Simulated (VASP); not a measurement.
# PtSeS in VASP: a series of runs

One slab, PtSeS, is run at these levels: PBE+D3(BJ); tasks: single point.

Everything below comes from runs of VASP 6.6.1. Logs are shortened: lines on timing, memory, paths and dates and some standing lists are left out, and cuts for length are marked.

**1. The cell of the first run**

The cell holds a slab with vacuum, 6 atoms: a = 3.477 Å, b = 3.477 Å, c = 23.414 Å, α = 90.00°, β = 90.00°, γ = 120.00°.

The cell was built by a generator and needn't be a form met in nature.

**2. Single point, PBE+D3(BJ) (upper layer slid by (3/6, 2/6) of the cell)**

The input, INCAR:

```
PREC     = Accurate       # precision mode
ENCUT    = 520            # plane-wave cutoff, eV
EDIFF    = 1E-6           # SCF threshold, eV
ISMEAR   = 0              # smearing method
SIGMA    = 0.1            # smearing width, eV
LREAL    = False          # projectors in reciprocal space
LASPH    = True           # aspherical terms in the spheres
NELM     = 100            # most SCF steps
ALGO     = Fast           # electronic algorithm
ISIF     = 2              # what is computed and relaxed
LWAVE    = False          # write WAVECAR
LCHARG   = False          # write CHGCAR
LDIPOL   = True         
IDIPOL   = 3            
DIPOL    = 0.5 0.5 0.395
GGA      = PE             # functional
IVDW     = 12             # dispersion correction
NBANDS   = 31             # bands
```

The input, KPOINTS:

```
regular mesh
0
Gamma
  12 12 1
```

The input, POSCAR:

```
PtSeS
1.0
    3.4773378628      0.0000000000      0.0000000000
   -1.7386689314      3.0114629267      0.0000000000
    0.0000000000      0.0000000000     23.4142535417
Pt S Se
2 2 2
Direct
    0.0000000000      0.0000000000      0.2618712729
    0.5000000000      0.3333333333      0.5367946977
    0.3333333333      0.6666666667      0.3184866328
    0.8333333333      1.0000000000      0.5934100576
    0.3333333333      0.6666666667      0.1921906241
    0.8333333333      1.0000000000      0.4671140488
```

Potentials or basis: VASP PAW PBE potentials, release 64 (Pt, S, Se).

Started as:

```console
$ cat potpaw_PBE.64/Pt/POTCAR potpaw_PBE.64/S/POTCAR potpaw_PBE.64/Se/POTCAR > POTCAR
$ mpirun -np 1 vasp_std > vasp.out
```

OUTCAR:

```text
PREC = Accurate
   ENCUT = 520
   EDIFF = 1E-6
   ISMEAR = 0
   LREAL = False
   LASPH = True
   NELM = 100
   ISIF = 2
   GGA = PE
   IVDW = 12
 IVDW          = 12

 ion  position               nearest neighbor table
   1  0.000  0.000  0.262-   3 2.41   3 2.41   3 2.41   5 2.59   5 2.59   5 2.59
   2  0.500  0.333  0.537-   4 2.41   4 2.41   4 2.41   6 2.59   6 2.59   6 2.59
   3  0.333  0.667  0.318-   1 2.41   1 2.41   1 2.41
   4  0.833  0.000  0.593-   2 2.41   2 2.41   2 2.41
   5  0.333  0.667  0.192-   1 2.59   1 2.59   1 2.59
   6  0.833  0.000  0.467-   2 2.59   2 2.59   2 2.59

  LATTYP: Found a hexagonal cell.
 ALAT       =     3.4773378628
 C/A-ratio  =     6.7333846941

  Lattice vectors:

 A1 = (   3.4773378628,   0.0000000000,   0.0000000000)
 A2 = (  -1.7386689314,   3.0114629267,   0.0000000000)
 A3 = (   0.0000000000,   0.0000000000,  23.4142535417)

Analysis of symmetry for initial positions (statically):
=====================================================================
 Subroutine PRICEL returns:
 Original cell was already a primitive cell.

 Routine SETGRP: Setting up the symmetry group for a
 hexagonal supercell.

 Subroutine GETGRP returns: Found  1 space group operations
 (whereof  1 operations were pure point group operations)
 out of a pool of 24 trial point group operations.

The static configuration has the point symmetry C_1 .

Analysis of symmetry for dynamics (positions and initial velocities):
=====================================================================
 Subroutine PRICEL returns:
 Original cell was already a primitive cell.

 Routine SETGRP: Setting up the symmetry group for a
 hexagonal supercell.

 Subroutine GETGRP returns: Found  1 space group operations
 (whereof  1 operations were pure point group operations)
 out of a pool of 24 trial point group operations.

The dynamic configuration has the point symmetry C_1 .

 Subroutine INISYM returns: Found  1 space group operations
 (whereof  1 operations are pure point group operations),
 and found     1 'primitive' translations

----------------------------------------------------------------------------------------

                                     Primitive cell

  volume of cell :     245.1911

  direct lattice vectors                    reciprocal lattice vectors
     3.477337863  0.000000000  0.000000000     0.287576313  0.166032261  0.000000000
    -1.738668931  3.011462927  0.000000000     0.000000000  0.332064523  0.000000000
     0.000000000  0.000000000 23.414253542     0.000000000  0.000000000  0.042709028

  length of vectors
     3.477337863  3.477337863 23.414253542     0.332064523  0.332064523  0.042709028

  position of ions in fractional coordinates (direct lattice)
     0.000000000  0.000000000  0.261871273
     0.500000000  0.333333333  0.536794698
     0.333333333  0.666666667  0.318486633
     0.833333333  0.000000000  0.593410058
     0.333333333  0.666666667  0.192190624
     0.833333333  0.000000000  0.467114049

  ion indices of the primitive-cell ions
   primitive index   ion index
                 1           1
                 2           2
                 3           3
                 4           4
                 5           5
                 6           6

----------------------------------------------------------------------------------------

 KPOINTS: regular mesh

Automatic generation of k-mesh.
 Grid dimensions read from file:
 generate k-points for:   12   12    1

 Generating k-lattice:

  Cartesian coordinates                     Fractional coordinates (reciprocal lattice)
     0.023964693  0.013836022  0.000000000     0.083333333  0.000000000  0.000000000
     0.000000000  0.027672044  0.000000000     0.000000000  0.083333333  0.000000000
     0.000000000  0.000000000  0.042709028     0.000000000  0.000000000  1.000000000

  Length of vectors
     0.027672044  0.027672044  0.042709028

  Shift w.r.t. Gamma in fractional coordinates (k-lattice)
     0.000000000  0.000000000  0.000000000

 Subroutine IBZKPT returns following result:
 ===========================================

 Found     74 irreducible k-points:

 Following reciprocal coordinates:
            Coordinates               Weight
  0.000000  0.000000  0.000000      1.000000
  0.083333  0.000000  0.000000      2.000000
  0.000000  0.083333  0.000000      2.000000
 -0.083333  0.083333  0.000000      2.000000
  0.166667  0.000000  0.000000      2.000000
  0.000000  0.166667  0.000000      2.000000
[... 16 lines left out ...]
  0.166667  0.083333  0.000000      2.000000
 -0.083333  0.250000  0.000000      2.000000
 [... further k-points ...]
   k-points           NKPTS =     74   k-points in BZ     NKDIM =     74   number of bands    NBANDS=     31
   number of dos      NEDOS =    301   number of ions     NIONS =      6
   total plane-waves  NPLWV = 141120
   dimension x,y,z NGX =    28 NGY =   28 NGZ =  180
   dimension x,y,z NGXF=    56 NGYF=   56 NGZF=  360
   ions per type =               2   2   2
   NGX,Y,Z   is equivalent  to a cutoff of  13.39, 13.39, 12.78 a.u.
   NGXF,Y,Z  is equivalent  to a cutoff of  26.77, 26.77, 25.56 a.u.
 SYSTEM =  unknown system
   PREC   = accura    normal or accurate (medium, high low for compatibility)
   ISTART =      0    job   : 0-new  1-cont  2-samecut
   ICHARG =      2    charge: 1-file 2-atom 10-const
   ISPIN  =      1    spin polarized calculation?
   LNONCOLLINEAR =      F non collinear calculations
   LSORBIT =      F    spin-orbit coupling
   LASPH  =      T    aspherical Exc in radial PAW
   ENCUT  =  520.0 eV  38.22 Ry    6.18 a.u.   6.47  6.47 43.53*2*pi/ulx,y,z
   NELM   =    100;   NELMIN=  2; NELMDL= -5     # of ELM steps
   EDIFF  = 0.1E-05   stopping-criterion for ELM
   LREAL  =      F    real-space projection
   EDIFFG = 0.1E-04   stopping-criterion for IOM
   NSW    =      0    number of steps for IOM
   IBRION =     -1    ionic relax: 0-MD 1-quasi-New 2-CG
   NFREE  =      0    steps in history (QN), initial steepest desc. (CG)
   ISIF   =      2    stress and relaxation
   ISYM   =      2    0-nonsym 1-usesym 2-fastsym
   POTIM  = 0.5000    time-step for ionic-motion
   TEBEG  =    0.0;   TEEND  =   0.0 temperature during run
   PSTRESS=    0.0 pullay stress
   NELECT =      44.0000    total number of electrons
   NUPDOWN=      -1.0000    fix difference up-down
   EMIN   =  10.00;   EMAX   =-10.00  energy-range for DOS
   EFERMI =   0.00;   METHOD = LEGACY
   ISMEAR =     0;   SIGMA  =   0.10  broadening in eV -4-tet -1-fermi 0-gaus
   EFERMI_NEDOS =   21; number of points for ismear=-14 and -15
   IALGO  =     68    algorithm
   IMIX   =      4    mixing-type and parameters
     AMIX     =   0.40;   BMIX     =  1.00
     AMIX_MAG =   1.60;   BMIX_MAG =  1.00
  volume/ion in A,a.u.               =      40.87       275.77
  Fermi-wavevector in a.u.,A,eV,Ry     =   0.923402  1.744977 11.601297  0.852671
  Thomas-Fermi vector in A             =   2.049035
   LORBIT       =      0    0 simple, 1 ext, 2 COOP (PROOUT), +10 PAW based schemes
   GGA     = PE    functional components
   LHFCALC =     F    Hartree Fock is set to
   AEXX    =    0.0000 exact exchange contribution
   IVDW    =    12    specifies the selected vdW correction
   LEPSILON=     F    determine dielectric tensor
   LRPA    =     F    only Hartree local field effects (RPA)
 non-spin polarized calculation
 RMM-DIIS sequential band-by-band and
 Gauss-broadening in eV      SIGMA  =   0.10
  energy-cutoff  :      520.00
  volume of cell :      245.19
 maximum number of plane-waves:      6687
 NGX is ok and might be reduce to    28
   NGX = 13   NGY = 13   NGZ = 87

 dipolmoment           0.000000      0.000000     -0.003206 electrons x Angstroem

 number of electron      44.0000001 magnetization

 dipolmoment           0.000000      0.000000      0.017360 electrons x Angstroem

 Free energy of the ion-electron system (eV)
  ---------------------------------------------------
  ext. energy  EPLUGINS =         0.00000000
  ---------------------------------------------------
  free energy    TOTEN  =       -26.64635011 eV

  energy without entropy =      -26.63024138  energy(sigma->0) =      -26.63829574

 E-fermi :   0.6256     XC(G=0):  -5.7776

 val. band max:        0.5704582710   @ k =   0.1667   0.2500   0.0000
 cond. band min:       0.6404698664   @ k =   0.0000   0.1667   0.0000
 fundamental gap:      0.0700115954
 Fermi energy:         0.6255524909

 k-point     1 :       0.0000    0.0000    0.0000
  band No.  band energies     occupation
      1     -14.6820      2.00000
      2     -14.6224      2.00000
      3     -13.0852      2.00000
      4     -12.9858      2.00000
      5      -6.2885      2.00000
      6      -6.0036      2.00000
[... 23 lines left out ...]
     30       5.3056      0.00000
     31       6.3025      0.00000

 k-point     2 :       0.0833    0.0000    0.0000
  band No.  band energies     occupation
      1     -14.6076      2.00000
      2     -14.5484      2.00000
      3     -13.0494      2.00000
      4     -12.9529      2.00000
      5      -6.2050      2.00000
      6      -5.9234      2.00000
[... 23 lines left out ...]
     30       5.4258      0.00000
     31       6.4242      0.00000

 k-point     3 :       0.0000    0.0833    0.0000
  band No.  band energies     occupation
      1     -14.6077      2.00000
      2     -14.5483      2.00000
      3     -13.0495      2.00000
      4     -12.9528      2.00000
      5      -6.2051      2.00000
      6      -5.9233      2.00000
[... 703 lines left out ...]
     30       5.9866      0.00000
     31       6.8566      0.00000

 k-point    24 :      -0.0833    0.2500    0.0000
  band No.  band energies     occupation
      1     -14.2027      2.00000
      2     -14.1443      2.00000
      3     -12.8577      2.00000
      4     -12.7755      2.00000
      5      -5.8424      2.00000
      6      -5.6307      2.00000
[... 23 lines left out ...]
     30       5.9878      0.00000
     31       6.8391      0.00000

 [... further k-points ...]

------------------------ aborting loop because EDIFF is reached ----------------------------------------

 vacuum level on the upper side and lower side of the slab       (xc-potential included)        -0.094        -0.382

 Edisp (eV)   -2.04472

 E8    (eV) :    -0.8760

  FORCE on cell =-STRESS in cart. coord.  units (eV):
  Direction    XX          YY          ZZ          XY          YZ          ZX
  --------------------------------------------------------------------------------------
  -------------------------------------------------------------------------------------
  Total      -0.08251    -0.09041    -1.30802     0.00923     0.00734    -0.00370
  in kB      -0.53918    -0.59076    -8.54712     0.06031     0.04793    -0.02420
  external pressure =       -3.23 kB  Pullay stress =        0.00 kB

 VOLUME and BASIS-vectors are now :
 -----------------------------------------------------------------------------
  energy-cutoff  :      520.00
  volume of cell :      245.19
      direct lattice vectors                 reciprocal lattice vectors
     3.477337863  0.000000000  0.000000000     0.287576313  0.166032261  0.000000000
    -1.738668931  3.011462927  0.000000000     0.000000000  0.332064523  0.000000000
     0.000000000  0.000000000 23.414253542     0.000000000  0.000000000  0.042709028

 POSITION                                       TOTAL-FORCE (eV/Angst)
 -----------------------------------------------------------------------------------
      0.00000      0.00000      6.13152         0.000056     -0.005158      0.311189
      1.15911      1.00382     12.56865         0.011981      0.000528     -0.142613
     -0.00000      2.00764      7.45713         0.002884      0.001227      0.018802
      2.89778      0.00000     13.89425        -0.006901      0.001487     -0.021188
     -0.00000      2.00764      4.50000        -0.001160      0.002807     -0.094409
      2.89778      0.00000     10.93713        -0.006860     -0.000891     -0.071781
 -----------------------------------------------------------------------------------
    total drift:                               -0.000043      0.000084      0.000090

  FREE ENERGIE OF THE ION-ELECTRON SYSTEM (eV)
  ---------------------------------------------------
  free  energy   TOTEN  =       -28.6910685210 eV

  energy  without entropy=      -28.6749597896  energy(sigma->0) =      -28.68301416

 vacuum level on the upper side and lower side of the slab         5.455         5.158
```

Wall time 23 min (1 thread of Intel Xeon Platinum 8488C (Sapphire Rapids), shared host); peak memory 0.71 GiB.

What came out:

| Property | Result |
| --- | --- |
| Free energy | -28.6911 eV |
| Largest force | 0.311 eV/Å |
| Band gap on the k mesh | none (metal or under the smearing width) |
| Dispersion energy per atom | -0.341 eV |

Forces on the atoms (eV/Å):
```
Pt   0.000 -0.005  0.311
Pt   0.012  0.001 -0.143
S    0.003  0.001  0.019
S   -0.007  0.001 -0.021
Se  -0.001  0.003 -0.094
Se  -0.007 -0.001 -0.072
```

Levels at points of the mesh, in eV from the Fermi level:
```
           k point  band 19  band 20  band 21  band 22  band 23  band 24  band 25  band 26
(0.00, 0.00, 0.00)     0.42     0.43     0.49     0.50     0.78     0.80     0.80     0.82
(0.50, 0.00, 0.00)    -2.09    -2.03    -1.63    -1.58     0.80     0.89     1.22     1.31
(0.00, 0.50, 0.00)    -2.09    -2.03    -1.63    -1.58     0.77     0.91     1.24     1.30
(0.50, 0.50, 0.00)    -2.10    -2.02    -1.63    -1.58     0.70     1.01     1.22     1.32
```

Spin-orbit coupling is left out, which matters for the levels of Pt.

[end of part 1 of 2]
